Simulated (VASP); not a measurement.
A cell of NbN (rock salt) near equilibrium:

```
CELL_PARAMETERS angstrom
      0.00000     2.20923     2.20923
      2.20923     0.00000     2.20923
      2.20923     2.20923     0.00000
ATOMIC_POSITIONS crystal
  Nb 0.00000 0.00000 0.00000
  N  0.50000 0.50000 0.50000
```

Level of theory: PBE GGA, VASP's PBE PAW potentials (set 64) (plane waves; VASP).

```tsv
run	ΔE (meV/atom)	σxx	σyy	σzz	largest shear component, with its sign (GPa)
as it is	0.0	-0.06	-0.06	-0.06	0.00
after one change	4.8	2.40	9.95	2.40	0.00
```
Stress is in GPa, positive when the cell is compressed.

Question: Which change was made?
A) biaxial strain of -1.5 % in the xz plane
B) biaxial strain of -3.0 % in the xz plane
C) uniaxial strain of +1.5 % along y
D) uniaxial strain of -1.5 % along y

Answer: D, uniaxial strain of -1.5 % along y

The compound is NbN in the rock salt structure, the cubic δ form, which competes with hexagonal ones.
